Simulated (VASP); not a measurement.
# Li3WN3 (P4/mmm) in VASP: notebook

The runs below take Li3WN3 through single point, relaxation of cell and atoms, with PBE.

Everything below comes from runs of VASP 6.6.1. Logs are shortened: lines on timing, memory, paths and dates and some standing lists are left out, and cuts for length are marked.

## Step 1: The cell of the first run

Symmetry: P4/mmm, No. 123, tetragonal system. Conventional cell: a = 3.145 Å, b = 3.145 Å, c = 7.771 Å, α = 90.00°, β = 90.00°, γ = 90.00°. Li (site symmetry 4mm) has 5 N at 2.09 to 2.51 Å and 5 Li at 2.61 to 2.75 Å within 2.8 Å. Within 2.1 Å of Li (site symmetry 4/mmm) lie 4 N at 1.57 Å. W (site symmetry 4/mmm) has 4 N at 2.22 Å within 2.9 Å. N (site symmetry mmm) has 6 Li at 1.57 to 2.09 Å within 2.1 Å. Within 2.9 Å of N (site symmetry 4/mmm) lie 4 W at 2.22 Å and 2 Li at 2.51 Å.

The cell was generated, and may not be a known phase.

## Step 2: Single point, PBE

File INCAR:

```
PREC     = Accurate       # precision mode
ENCUT    = 750            # plane-wave cutoff, eV
EDIFF    = 1E-6           # SCF threshold, eV
ISMEAR   = 0              # smearing method
SIGMA    = 0.15           # smearing width, eV
LREAL    = F              # projectors in reciprocal space
LASPH    = T              # aspherical terms in the spheres
NELM     = 120            # most SCF steps
ALGO     = Normal         # electronic algorithm
ISIF     = 2              # what is computed and relaxed
LWAVE    = F              # write WAVECAR
LCHARG   = T              # write CHGCAR
GGA      = PE             # functional
LELF     = T              # ELF
LVHAR    = T            
NBANDS   = 28             # bands
GGA_COMPAT= F
```

File KPOINTS:

```
regular mesh
0
Gamma
  3 3 2
```

File POSCAR:

```
Li3WN3
1.0
    3.1445466078      0.0000000000      0.0000000000
    0.0000000000      3.1445466078      0.0000000000
    0.0000000000      0.0000000000      7.7712256414
Li W N
3 1 3
Direct
    0.0000000000      0.0000000000      0.6768188669
    0.0000000000      0.0000000000      0.3231811331
    0.5000000000      0.5000000000      0.5000000000
    0.5000000000      0.5000000000      0.0000000000
    0.0000000000      0.5000000000      0.5000000000
    0.5000000000      0.0000000000      0.5000000000
    0.0000000000      0.0000000000      0.0000000000
```

Potentials or basis: VASP PAW PBE potentials, release 64 (Li_sv, W_sv, N).

The run is started by

```bash
cat potpaw_PBE.64/Li_sv/POTCAR potpaw_PBE.64/W_sv/POTCAR potpaw_PBE.64/N/POTCAR > POTCAR
mpirun -np 1 vasp_std > vasp.out
```

OUTCAR:

```text
PREC = Accurate
   ENCUT = 750
   EDIFF = 1E-6
   ISMEAR = 0
   LREAL = F
   LASPH = T
   NELM = 120
   ISIF = 2
   GGA = PE

 ion  position               nearest neighbor table
   1  0.000  0.000  0.677-   5 2.09   6 2.09   5 2.09   6 2.09
   2  0.000  0.000  0.323-   5 2.09   6 2.09   5 2.09   6 2.09
   3  0.500  0.500  0.500-   5 1.57   6 1.57   6 1.57   5 1.57
   4  0.500  0.500  0.000-   7 2.22   7 2.22   7 2.22   7 2.22
   5  0.000  0.500  0.500-   3 1.57   3 1.57   1 2.09   1 2.09   2 2.09   2 2.09
   6  0.500  0.000  0.500-   3 1.57   3 1.57   1 2.09   2 2.09   1 2.09   2 2.09
   7  0.000  0.000  0.000-   4 2.22   4 2.22   4 2.22   4 2.22

  LATTYP: Found a simple tetragonal cell.
 ALAT       =     3.1445466078
 C/A-ratio  =     2.4713342210

  Lattice vectors:

 A1 = (   3.1445466078,   0.0000000000,   0.0000000000)
 A2 = (   0.0000000000,   3.1445466078,   0.0000000000)
 A3 = (   0.0000000000,   0.0000000000,   7.7712256414)

Analysis of symmetry for initial positions (statically):
=====================================================================
 Subroutine PRICEL returns:
 Original cell was already a primitive cell.

 Routine SETGRP: Setting up the symmetry group for a
 simple tetragonal supercell.

 Subroutine GETGRP returns: Found 16 space group operations
 (whereof 16 operations were pure point group operations)
 out of a pool of 16 trial point group operations.

The static configuration has the point symmetry D_4h.

Analysis of symmetry for dynamics (positions and initial velocities):
=====================================================================
 Subroutine PRICEL returns:
 Original cell was already a primitive cell.

 Routine SETGRP: Setting up the symmetry group for a
 simple tetragonal supercell.

 Subroutine GETGRP returns: Found 16 space group operations
 (whereof 16 operations were pure point group operations)
 out of a pool of 16 trial point group operations.

The dynamic configuration has the point symmetry D_4h.

 Subroutine INISYM returns: Found 16 space group operations
 (whereof 16 operations are pure point group operations),
 and found     1 'primitive' translations

----------------------------------------------------------------------------------------

                                     Primitive cell

  volume of cell :      76.8432

  direct lattice vectors                    reciprocal lattice vectors
[... 80 lines left out ...]
   EDIFFG = 0.1E-04   stopping-criterion for IOM
   NSW    =      0    number of steps for IOM
   IBRION =     -1    ionic relax: 0-MD 1-quasi-New 2-CG
   NFREE  =      0    steps in history (QN), initial steepest desc. (CG)
   ISIF   =      2    stress and relaxation
   ISYM   =      2    0-nonsym 1-usesym 2-fastsym
   POTIM  = 0.5000    time-step for ionic-motion
   TEBEG  =    0.0;   TEEND  =   0.0 temperature during run
   PSTRESS=    0.0 pullay stress
   NELECT =      38.0000    total number of electrons
   NUPDOWN=      -1.0000    fix difference up-down
   EMIN   =  10.00;   EMAX   =-10.00  energy-range for DOS
   EFERMI =   0.00;   METHOD = LEGACY
   ISMEAR =     0;   SIGMA  =   0.15  broadening in eV -4-tet -1-fermi 0-gaus
   EFERMI_NEDOS =   21; number of points for ismear=-14 and -15
   IALGO  =     38    algorithm
   IMIX   =      4    mixing-type and parameters
     AMIX     =   0.40;   BMIX     =  1.00
     AMIX_MAG =   1.60;   BMIX_MAG =  1.00
  volume/ion in A,a.u.               =      10.98        74.08
  Fermi-wavevector in a.u.,A,eV,Ry     =   1.294596  2.446431 22.803066  1.675978
  Thomas-Fermi vector in A             =   2.426169
   LORBIT       =      0    0 simple, 1 ext, 2 COOP (PROOUT), +10 PAW based schemes
   GGA     = PE    functional components
   LHFCALC =     F    Hartree Fock is set to
   AEXX    =    0.0000 exact exchange contribution
   IVDW    =     0    specifies the selected vdW correction
   LEPSILON=     F    determine dielectric tensor
   LRPA    =     F    only Hartree local field effects (RPA)
 non-spin polarized calculation
 Gauss-broadening in eV      SIGMA  =   0.15
  energy-cutoff  :      750.00
  volume of cell :       76.84
 maximum number of plane-waves:      3596
   NGX = 15   NGY = 15   NGZ = 35

 number of electron      37.9999987 magnetization

 Free energy of the ion-electron system (eV)
  ---------------------------------------------------
  ext. energy  EPLUGINS =         0.00000000
  ---------------------------------------------------
  free energy    TOTEN  =       -37.75971285 eV

  energy without entropy =      -37.68213033  energy(sigma->0) =      -37.72092159

 E-fermi :   4.2771     XC(G=0): -10.2788

 val. band max:        4.2681320453   @ k =   0.3333   0.0000   0.5000
 cond. band min:       4.7147508965   @ k =   0.3333   0.3333   0.5000
 fundamental gap:      0.4466188512
 Fermi energy:         4.2771380701

 k-point     1 :       0.0000    0.0000    0.0000
  band No.  band energies     occupation
      1     -70.8835      2.00000
      2     -40.4040      2.00000
      3     -40.3868      2.00000
      4     -38.9013      2.00000
      5     -35.0772      2.00000
      6     -35.0772      2.00000
[... 175 lines left out ...]
     27      11.6771      0.00000
     28      12.2727      0.00000

------------------------ aborting loop because EDIFF is reached ----------------------------------------

  FORCE on cell =-STRESS in cart. coord.  units (eV):
  Direction    XX          YY          ZZ          XY          YZ          ZX
  --------------------------------------------------------------------------------------
  -------------------------------------------------------------------------------------
  Total        0.3441250      0.3441250     -0.0040800      0.0000000      0.0000000      0.0000000
  in kB        7.1749882      7.1749882     -0.0850672      0.0000000      0.0000000      0.0000000
  external PRESSURE =       4.7549697 kB  Pullay stress =       0.0000000 kB

 VOLUME and BASIS-vectors are now :
 -----------------------------------------------------------------------------
  energy-cutoff  :      750.00
  volume of cell :       76.84
      direct lattice vectors                 reciprocal lattice vectors
     3.144546608  0.000000000  0.000000000     0.318010869  0.000000000  0.000000000
     0.000000000  3.144546608  0.000000000     0.000000000  0.318010869  0.000000000
     0.000000000  0.000000000  7.771225641     0.000000000  0.000000000  0.128679831

 POSITION                                       TOTAL-FORCE (eV/Angst)
 -----------------------------------------------------------------------------------
      0.00000      0.00000      5.25971         0.000000     -0.000000     -0.019778
      0.00000      0.00000      2.51151        -0.000000     -0.000000      0.019778
      1.57227      1.57227      3.88561        -0.000000      0.000000     -0.000000
      1.57227      1.57227      0.00000        -0.000000      0.000000     -0.000000
      0.00000      1.57227      3.88561        -0.000000      0.000000     -0.000000
      1.57227      0.00000      3.88561        -0.000000      0.000000     -0.000000
      0.00000      0.00000      0.00000        -0.000000      0.000000     -0.000000
 -----------------------------------------------------------------------------------
    total drift:                                0.000000      0.000000     -0.000000

  FREE ENERGIE OF THE ION-ELECTRON SYSTEM (eV)
  ---------------------------------------------------
  free  energy   TOTEN  =       -37.7597128538 eV

  energy  without entropy=      -37.6821303328  energy(sigma->0) =      -37.72092159
```

stdout:

```text
POSCAR found type information on POSCAR LiW N
 POSCAR found :  3 types and       7 ions
 scaLAPACK will be used
 LDA part: xc-table for (Slater+PW92), standard interpolation
 POSCAR, INCAR and KPOINTS ok, starting setup
 FFT: planning ... GRIDC
 FFT: planning ... GRID_SOFT
 FFT: planning ... GRID
 WAVECAR not read
 entering main loop
```

Wall time 31 s (1 thread of Intel Xeon (Emerald Rapids), shared host); peak memory 0.24 GiB.

What came out:

* Free energy: -37.7597 eV
* Pressure: 0.5 GPa
* Largest force: 0.020 eV/Å
* Band gap on the k mesh: zero (bands 19 and 20 overlap by 0.50 eV)

Forces on the atoms (eV/Å):
```
Li   0.000  0.000 -0.020
Li   0.000  0.000  0.020
Li   0.000  0.000  0.000
W    0.000  0.000  0.000
N    0.000  0.000  0.000
N    0.000  0.000  0.000
N    0.000  0.000  0.000
```

Stress tensor (GPa, compression positive):
```
 0.72  0.00  0.00
 0.00  0.72  0.00
 0.00  0.00 -0.01
```

Levels at points of the mesh, in eV from the Fermi level:
| k point | band 15 | band 16 | band 17 | band 18 | band 19 | band 20 | band 21 | band 22 | band 23 | band 24 |
| --- | --- | --- | --- | --- | --- | --- | --- | --- | --- | --- |
| (0.00, 0.00, 0.00) | -3.50 | -2.98 | -2.98 | -2.00 | 0.48 | 0.51 | 0.51 | 0.65 | 2.06 | 2.06 |
| (0.00, 0.00, 0.50) | -3.50 | -2.98 | -2.98 | -1.31 | 0.48 | 0.52 | 0.52 | 0.66 | 2.06 | 2.06 |

Caveat: the k points lie up to 0.67 Å⁻¹ apart, too coarse for converged energies and pressures of a metal; spin-orbit coupling is left out, which moves the levels of the heavy elements.

## Step 3: Relaxation of cell and atoms, PBE

This run uses another cell than the first one, of 11.31 Å³/atom.

File INCAR:

```
SYSTEM = Li3WN3
ALGO = Normal
EDIFF = 1E-7
EDIFFG = -0.08
ENCUT = 750
GGA = PE
GGA_COMPAT = .FALSE.
IBRION = 2
ISIF = 3
ISMEAR = 0
LASPH = .TRUE.
LCHARG = .FALSE.
LREAL = .FALSE.
LWAVE = .FALSE.
NELM = 120
NELMIN = 4
NSW = 36
PREC = Accurate
SIGMA = 0.15
```

File KPOINTS:

```
k-points
0
G
  3 3 2
  0 0 0
```

File POSCAR:

```
Li3WN3
1.0
    3.7152815700      0.0000000000      0.0000000000
    0.0000000000      3.7152815700      0.0000000000
    0.0000000000      0.0000000000      5.7341207800
Li W N
3 1 3
Direct
    0.0000000000      0.0000000000      0.6852986800
    0.0000000000      0.0000000000      0.3147013200
    0.5000000000      0.5000000000      0.5000000000
    0.5000000000      0.5000000000      0.0000000000
    0.0000000000      0.5000000000      0.5000000000
    0.5000000000      0.0000000000      0.5000000000
    0.0000000000      0.0000000000      0.0000000000
```

Potentials or basis: VASP PAW PBE potentials, release 64 (Li_sv, W_sv, N).

The run is started by

```bash
cat potpaw_PBE.64/Li_sv/POTCAR potpaw_PBE.64/W_sv/POTCAR potpaw_PBE.64/N/POTCAR > POTCAR
mpirun -np 1 vasp_std > vasp.out
```

Run time: 6.5 min. Hardware: 1 thread of Intel Xeon 8481C, shared host; peak memory 0.28 GiB.

It converged, with:

| Item | Value |
| --- | --- |
| Free energy | -37.7198 eV |
| Relaxed volume | 10.89 Å³/atom |
| Relaxed cell | a = 3.145 Å, b = 3.145 Å, c = 7.711 Å, α = 90.00°, β = 90.00°, γ = 90.00° |
| Space group after relaxing (to 0.1 Å) | P4/mmm (No. 123) |
| Energy gained by relaxing | 386.9 meV/atom |
| Ionic steps | 13 |
| Pressure after relaxing | 0.5 GPa |
| Largest force after relaxing | 0.063 eV/Å |
| Band gap on the k mesh | zero (bands 19 and 20 overlap by 0.51 eV) |

Forces in eV/Å, atoms in the order of the input:
```
Li   0.000  0.000 -0.063
Li   0.000  0.000  0.063
Li   0.000  0.000  0.000
W    0.000  0.000  0.000
N    0.000  0.000  0.000
N    0.000  0.000  0.000
N    0.000  0.000  0.000
```

Stress tensor (GPa, compression positive):
```
 1.05  0.00  0.00
 0.00  1.05  0.00
 0.00  0.00 -0.48
```

Step by step:
| step | energy change (eV) | largest force (eV/Å) | pressure (GPa) | volume (Å³) |
| --- | --- | --- | --- | --- |
| 1 | 0.0000 | 0.6077 | -16.22 | 79.15 |
| 2 | -1.6143 | 0.0953 | -2.45 | 66.54 |
| 3 | -1.7272 | 0.3514 | 4.52 | 63.45 |
| 4 | -1.7287 | 0.3912 | 5.65 | 63.02 |
| 5 | -2.0149 | 0.2795 | 4.28 | 64.55 |
| 6 | -2.5119 | 0.2626 | 5.38 | 68.46 |
| 7 | -2.5574 | 0.3390 | 7.63 | 69.93 |
| 8 | -2.5515 | 0.4485 | -6.97 | 80.83 |
| 9 | -2.6667 | 0.3855 | -0.52 | 75.08 |
| 10 | -2.6667 | 0.3832 | -0.38 | 74.98 |
| 11 | -2.6902 | 0.2696 | -0.11 | 75.41 |
| 12 | -2.7074 | 0.1000 | 0.41 | 76.09 |
| 13 | -2.7080 | 0.0631 | 0.54 | 76.25 |

Final structure:
```
Li W N
1.0
     3.14452    0.00000    0.00000
     0.00000    3.14452    0.00000
     0.00000    0.00000    7.71091
Li W N
3 1 3
Direct
  0.00000 0.00000 0.67914
  0.00000 0.00000 0.32086
  0.50000 0.50000 0.50000
  0.50000 0.50000 0.00000
  0.00000 0.50000 0.50000
  0.50000 0.00000 0.50000
  0.00000 0.00000 0.00000
```

Levels at points of the mesh, in eV from the Fermi level:
```tsv
k point	band 17	band 18	band 19	band 20	band 21	band 22
(0.00, 0.00, 0.00)	-2.99	-2.00	0.47	0.50	0.50	0.65
(0.00, 0.00, 0.50)	-2.99	-1.28	0.47	0.51	0.51	0.66
```

Caveat: the k points lie up to 0.67 Å⁻¹ apart in the final cell, too coarse for converged energies and pressures of a metal; a cell axis changed by over 15 % at a fixed basis, so the end point is rough; spin-orbit coupling is left out, which moves the levels of the heavy elements; the relaxation stopped at a loose force limit of 0.08 eV/Å, so its end isn't a converged minimum.

The gap in the log of VASP goes by the Fermi energy; the results here count the filled bands.